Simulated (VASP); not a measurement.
# PW (rocksalt type) (Fm-3m) in VASP: a series of runs

PW (rocksalt type) is run at these levels: PBE; tasks: single point.

Everything below comes from runs of VASP 6.6.1. Logs are shortened: lines on timing, memory, paths and dates and some standing lists are left out, and cuts for length are marked.

## 1. The cell of the first run

It takes space group Fm-3m (No. 225, cubic). The conventional cell has a = 4.967 Å, b = 4.967 Å, c = 4.967 Å, α = 90.00°, β = 90.00°, γ = 90.00°. W (site symmetry m-3m) has 6 P at 2.48 Å within 3.3 Å. P (site symmetry m-3m) has 6 W at 2.48 Å within 3.3 Å.

## 2. Single point, PBE

INCAR

```
ALGO = Normal
EDIFF = 1E-6
ENCUT = 500
GGA = PE
GGA_COMPAT = F
ISIF = 2
ISMEAR = -1
LASPH = T
LCHARG = F
LREAL = F
LWAVE = F
NBANDS = 16
NELM = 120
PREC = Accurate
SIGMA = 0.08
```

KPOINTS

```
k-points
0
Gamma
  14 14 14
```

POSCAR

```
PW
1.0
    0.0000000000      2.4832908242      2.4832908242
    2.4832908242      0.0000000000      2.4832908242
    2.4832908242      2.4832908242      0.0000000000
W P
1 1
Direct
    0.0000000000      0.0000000000      0.0000000000
    0.5000000000      0.5000000000      0.5000000000
```

Potentials or basis: VASP PAW PBE potentials, release 64 (W_sv, P).

The run is started by

```console
cat potpaw_PBE.64/W_sv/POTCAR potpaw_PBE.64/P/POTCAR > POTCAR
mpirun -np 1 vasp_std > vasp.out
```

OUTCAR:

```text
EDIFF = 1E-6
   ENCUT = 500
   GGA = PE
   ISIF = 2
   ISMEAR = -1
   LASPH = T
   LREAL = F
   NELM = 120
   PREC = Accurate

 ion  position               nearest neighbor table
   1  0.000  0.000  0.000-   2 2.48   2 2.48   2 2.48   2 2.48   2 2.48   2 2.48
   2  0.500  0.500  0.500-   1 2.48   1 2.48   1 2.48   1 2.48   1 2.48   1 2.48

  LATTYP: Found a face centered cubic cell.
 ALAT       =     4.9665816484

  Lattice vectors:

 A1 = (   0.0000000000,   2.4832908242,   2.4832908242)
 A2 = (   2.4832908242,   0.0000000000,   2.4832908242)
 A3 = (   2.4832908242,   2.4832908242,   0.0000000000)

Analysis of symmetry for initial positions (statically):
=====================================================================
 Subroutine PRICEL returns:
 Original cell was already a primitive cell.

 Routine SETGRP: Setting up the symmetry group for a
 face centered cubic supercell.

 Subroutine GETGRP returns: Found 48 space group operations
 (whereof 48 operations were pure point group operations)
 out of a pool of 48 trial point group operations.

The static configuration has the point symmetry O_h .

Analysis of symmetry for dynamics (positions and initial velocities):
=====================================================================
 Subroutine PRICEL returns:
 Original cell was already a primitive cell.

 Routine SETGRP: Setting up the symmetry group for a
 face centered cubic supercell.

 Subroutine GETGRP returns: Found 48 space group operations
 (whereof 48 operations were pure point group operations)
 out of a pool of 48 trial point group operations.

The dynamic configuration has the point symmetry O_h .

 Subroutine INISYM returns: Found 48 space group operations
 (whereof 48 operations are pure point group operations),
 and found     1 'primitive' translations

----------------------------------------------------------------------------------------

                                     Primitive cell

  volume of cell :      30.6276

  direct lattice vectors                    reciprocal lattice vectors
     0.000000000  2.483290824  2.483290824    -0.201345728  0.201345728  0.201345728
     2.483290824  0.000000000  2.483290824     0.201345728 -0.201345728  0.201345728
     2.483290824  2.483290824  0.000000000     0.201345728  0.201345728 -0.201345728

  length of vectors
     3.511903563  3.511903563  3.511903563     0.348741032  0.348741032  0.348741032

  position of ions in fractional coordinates (direct lattice)
     0.000000000  0.000000000  0.000000000
     0.500000000  0.500000000  0.500000000

  ion indices of the primitive-cell ions
   primitive index   ion index
                 1           1
                 2           2

----------------------------------------------------------------------------------------

 KPOINTS: k-points

Automatic generation of k-mesh.
 Grid dimensions read from file:
 generate k-points for:   14   14   14

 Generating k-lattice:

  Cartesian coordinates                     Fractional coordinates (reciprocal lattice)
    -0.014381838  0.014381838  0.014381838     0.071428571  0.000000000  0.000000000
     0.014381838 -0.014381838  0.014381838     0.000000000  0.071428571  0.000000000
     0.014381838  0.014381838 -0.014381838     0.000000000  0.000000000  0.071428571

  Length of vectors
     0.024910074  0.024910074  0.024910074

  Shift w.r.t. Gamma in fractional coordinates (k-lattice)
     0.000000000  0.000000000  0.000000000

 Subroutine IBZKPT returns following result:
 ===========================================

 Found    104 irreducible k-points:

 Following reciprocal coordinates:
            Coordinates               Weight
  0.000000  0.000000  0.000000      1.000000
  0.071429  0.000000  0.000000      8.000000
  0.142857  0.000000  0.000000      8.000000
  0.214286  0.000000  0.000000      8.000000
  0.285714  0.000000  0.000000      8.000000
  0.357143  0.000000  0.000000      8.000000
[... 16 lines left out ...]
  0.214286  0.142857  0.000000     24.000000
  0.285714  0.142857  0.000000     24.000000
 [... further k-points ...]
   k-points           NKPTS =    104   k-points in BZ     NKDIM =    104   number of bands    NBANDS=     16
   number of dos      NEDOS =    301   number of ions     NIONS =      2
   total plane-waves  NPLWV =  21952
   dimension x,y,z NGX =    28 NGY =   28 NGZ =   28
   dimension x,y,z NGXF=    56 NGYF=   56 NGZF=   56
   ions per type =               1   1
   NGX,Y,Z   is equivalent  to a cutoff of  13.25, 13.25, 13.25 a.u.
   NGXF,Y,Z  is equivalent  to a cutoff of  26.51, 26.51, 26.51 a.u.
 SYSTEM =  unknown system
   PREC   = accura    normal or accurate (medium, high low for compatibility)
   ISTART =      0    job   : 0-new  1-cont  2-samecut
   ICHARG =      2    charge: 1-file 2-atom 10-const
   ISPIN  =      1    spin polarized calculation?
   LNONCOLLINEAR =      F non collinear calculations
   LSORBIT =      F    spin-orbit coupling
   LASPH  =      T    aspherical Exc in radial PAW
   ENCUT  =  500.0 eV  36.75 Ry    6.06 a.u.   6.40  6.40  6.40*2*pi/ulx,y,z
   NELM   =    120;   NELMIN=  2; NELMDL= -5     # of ELM steps
   EDIFF  = 0.1E-05   stopping-criterion for ELM
   LREAL  =      F    real-space projection
   EDIFFG = 0.1E-04   stopping-criterion for IOM
   NSW    =      0    number of steps for IOM
   IBRION =     -1    ionic relax: 0-MD 1-quasi-New 2-CG
   NFREE  =      0    steps in history (QN), initial steepest desc. (CG)
   ISIF   =      2    stress and relaxation
   ISYM   =      2    0-nonsym 1-usesym 2-fastsym
   POTIM  = 0.5000    time-step for ionic-motion
   TEBEG  =    0.0;   TEEND  =   0.0 temperature during run
   PSTRESS=    0.0 pullay stress
   NELECT =      19.0000    total number of electrons
   NUPDOWN=      -1.0000    fix difference up-down
   EMIN   =  10.00;   EMAX   =-10.00  energy-range for DOS
   EFERMI =   0.00;   METHOD = LEGACY
   ISMEAR =    -1;   SIGMA  =   0.08  broadening in eV -4-tet -1-fermi 0-gaus
   EFERMI_NEDOS =   21; number of points for ismear=-14 and -15
   IALGO  =     38    algorithm
   IMIX   =      4    mixing-type and parameters
     AMIX     =   0.40;   BMIX     =  1.00
     AMIX_MAG =   1.60;   BMIX_MAG =  1.00
  volume/ion in A,a.u.               =      15.31       103.34
  Fermi-wavevector in a.u.,A,eV,Ry     =   1.396224  2.638481 26.523763  1.949442
  Thomas-Fermi vector in A             =   2.519599
   LORBIT       =      0    0 simple, 1 ext, 2 COOP (PROOUT), +10 PAW based schemes
   GGA     = PE    functional components
   LHFCALC =     F    Hartree Fock is set to
   AEXX    =    0.0000 exact exchange contribution
   IVDW    =     0    specifies the selected vdW correction
   LEPSILON=     F    determine dielectric tensor
   LRPA    =     F    only Hartree local field effects (RPA)
 non-spin polarized calculation
  energy-cutoff  :      500.00
  volume of cell :       30.63
 maximum number of plane-waves:       795
 NGX is ok and might be reduce to    28
   NGX = 13   NGY = 13   NGZ = 13

 number of electron      19.0000002 magnetization

 Free energy of the ion-electron system (eV)
  ---------------------------------------------------
  ext. energy  EPLUGINS =         0.00000000
  ---------------------------------------------------
  free energy    TOTEN  =       -17.55940105 eV

  energy without entropy =      -17.51632990  energy(sigma->0) =      -17.53786548

 E-fermi :  10.9982     XC(G=0): -12.4358

 val. band max:       10.9879557146   @ k =  -0.3571   0.5000   0.1429
 cond. band min:      11.0252322511   @ k =  -0.4286   0.1429   0.0714
 fundamental gap:      0.0372765365
 Fermi energy:        10.9981956457

 k-point     1 :       0.0000    0.0000    0.0000
  band No.  band energies     occupation
      1     -63.7709      2.00000
      2     -27.9650      2.00000
      3     -27.9650      2.00000
      4     -27.9650      2.00000
      5      -3.5965      2.00000
      6       8.4348      2.00000
[... 8 lines left out ...]
     15      19.1857      0.00000
     16      24.5733      0.00000

 k-point     2 :       0.0714    0.0000    0.0000
  band No.  band energies     occupation
      1     -63.7706      2.00000
      2     -27.9733      2.00000
      3     -27.9661      2.00000
      4     -27.9661      2.00000
      5      -3.4952      2.00000
      6       8.0762      2.00000
[... 8 lines left out ...]
     15      19.3881      0.00000
     16      23.9033      0.00000

 k-point     3 :       0.1429    0.0000    0.0000
  band No.  band energies     occupation
      1     -63.7698      2.00000
      2     -27.9964      2.00000
      3     -27.9690      2.00000
      4     -27.9690      2.00000
      5      -3.1968      2.00000
      6       7.1890      2.00000
[... 8 lines left out ...]
     15      19.7946      0.00000
     16      22.8080      0.00000

 k-point     4 :       0.2143    0.0000    0.0000
  band No.  band energies     occupation
      1     -63.7686      2.00000
      2     -28.0296      2.00000
      3     -27.9732      2.00000
      4     -27.9732      2.00000
      5      -2.7176      2.00000
      6       6.0635      2.00000
[... 8 lines left out ...]
     15      20.1067      0.00000
     16      21.8838      0.00000
[... 324 lines left out ...]
 k-point    22 :       0.1429    0.1429    0.0000
  band No.  band energies     occupation
      1     -63.7695      2.00000
      2     -27.9946      2.00000
      3     -27.9762      2.00000
      4     -27.9762      2.00000
      5      -3.0847      2.00000
      6       6.4617      2.00000
[... 8 lines left out ...]
     15      20.1923      0.00000
     16      22.4117      0.00000

 k-point    23 :       0.2143    0.1429    0.0000
  band No.  band energies     occupation
      1     -63.7686      2.00000
      2     -28.0159      2.00000
      3     -27.9817      2.00000
      4     -27.9801      2.00000
      5      -2.7596      2.00000
      6       5.7772      2.00000
[... 8 lines left out ...]
     15      20.4426      0.00000
     16      21.1081      0.00000

 k-point    24 :       0.2857    0.1429    0.0000
  band No.  band energies     occupation
      1     -63.7674      2.00000
      2     -28.0457      2.00000
      3     -27.9871      2.00000
      4     -27.9847      2.00000
      5      -2.2819      2.00000
      6       5.0787      2.00000
[... 8 lines left out ...]
     15      20.3263      0.00000
     16      20.8243      0.00000

 [... further k-points ...]

------------------------ aborting loop because EDIFF is reached ----------------------------------------

  FORCE on cell =-STRESS in cart. coord.  units (eV):
  Direction    XX          YY          ZZ          XY          YZ          ZX
  --------------------------------------------------------------------------------------
  -------------------------------------------------------------------------------------
  Total        0.0124777      0.0124777      0.0124777      0.0000000     -0.0000000      0.0000000
  in kB        0.6527274      0.6527274      0.6527274      0.0000000     -0.0000000      0.0000000
  external PRESSURE =       0.6527274 kB  Pullay stress =       0.0000000 kB

 VOLUME and BASIS-vectors are now :
 -----------------------------------------------------------------------------
  energy-cutoff  :      500.00
  volume of cell :       30.63
      direct lattice vectors                 reciprocal lattice vectors
     0.000000000  2.483290824  2.483290824    -0.201345728  0.201345728  0.201345728
     2.483290824  0.000000000  2.483290824     0.201345728 -0.201345728  0.201345728
     2.483290824  2.483290824  0.000000000     0.201345728  0.201345728 -0.201345728

 POSITION                                       TOTAL-FORCE (eV/Angst)
 -----------------------------------------------------------------------------------
      0.00000      0.00000      0.00000        -0.000000     -0.000000      0.000000
      2.48329      2.48329      2.48329         0.000000      0.000000     -0.000000
 -----------------------------------------------------------------------------------
    total drift:                               -0.000000      0.000000      0.000000

  FREE ENERGIE OF THE ION-ELECTRON SYSTEM (eV)
  ---------------------------------------------------
  free  energy   TOTEN  =       -17.5594010514 eV

  energy  without entropy=      -17.5163298993  energy(sigma->0) =      -17.53786548
```

It took 60 s on 1 thread of Intel Xeon 8481C, shared host; peak memory 0.19 GiB.

What came out:

| Property | Result |
| --- | --- |
| Free energy | -17.5594 eV |
| Pressure | 0.1 GPa |
| Band gap on the k mesh | zero (an odd number of electrons rules out a gap without spin polarisation) |

Caveat: spin-orbit coupling is left out, which moves the levels of the heavy elements; an odd number of electrons without spin polarisation forces a metal; a magnetic or distorted state may lie lower.

[end of part 1 of 2]

The gap in the log of VASP goes by the Fermi energy; the results here count the filled bands.